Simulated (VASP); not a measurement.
VGa3Co:

```xyz
10
Lattice="3.7119 0.0000 0.0000 1.8560 -10.7146 0.0000 0.0000 0.0000 -3.6387" Properties=species:S:1:pos:R:3 pbc="T T T"
Co    1.8560   -6.3216   -2.7290
Co    3.7119   -4.3930   -0.9097
Ga    3.7119   -7.4359   -2.7290
Ga    1.8560   -3.2787   -0.9097
Ga    1.8560   -3.7287   -2.7290
Ga    3.7119   -6.9859   -0.9097
Ga    3.7119  -10.1788   -2.7290
Ga    1.8560   -0.5357   -0.9097
V     3.7119   -1.5429   -2.7290
V     1.8560   -9.1717   -0.9097
```

The cell was built by a generator and needn't be a form met in nature.

Base run:

```yaml
Program: VASP 6.6.1
Functional: PBE
Potentials_or_basis: VASP PAW PBE potentials, release 64 (Co, Ga_d, V_sv)
Cutoff: 520 eV
k_mesh: 5 × 5 × 5
Occupations: fermi-dirac, width 0.0211 eV
Spin: no spin polarisation
```

Its results: band gap on the k mesh none (metal or under the smearing width); pressure 34.8 GPa; largest force 8.770 eV/Å.

**Question.** The run is repeated on the same cell with these changes: functional from PBE to r2SCAN; further incar settings from ALGO = Fast; EDIFF = 1e-06; NBANDS = 72 to ALGO = Normal; EDIFF = 1e-06; NBANDS = 72. What comes out?

**Answer.** Band gap on the k mesh none (metal or under the smearing width); pressure 30.6 GPa; largest force 8.575 eV/Å.

Caveats: the pressure on the cell as given is tens of GPa; forces of over 1 eV/Å show positions far from the minimum, so gaps and moduli don't describe the material at rest (some runs); the PAW data sets were made with another functional, which shifts forces and pressure a little (some runs).

Wall times with 10 atoms in the input: PBE single point, 4.7 min; r2SCAN single point, 11 min. They ran on one MPI rank of Intel Xeon 6975P-C (Granite Rapids). Launch command: `mpirun -np 1 vasp_std > vasp.out`. This isn't a like-for-like benchmark. The hosts were shared with other jobs.
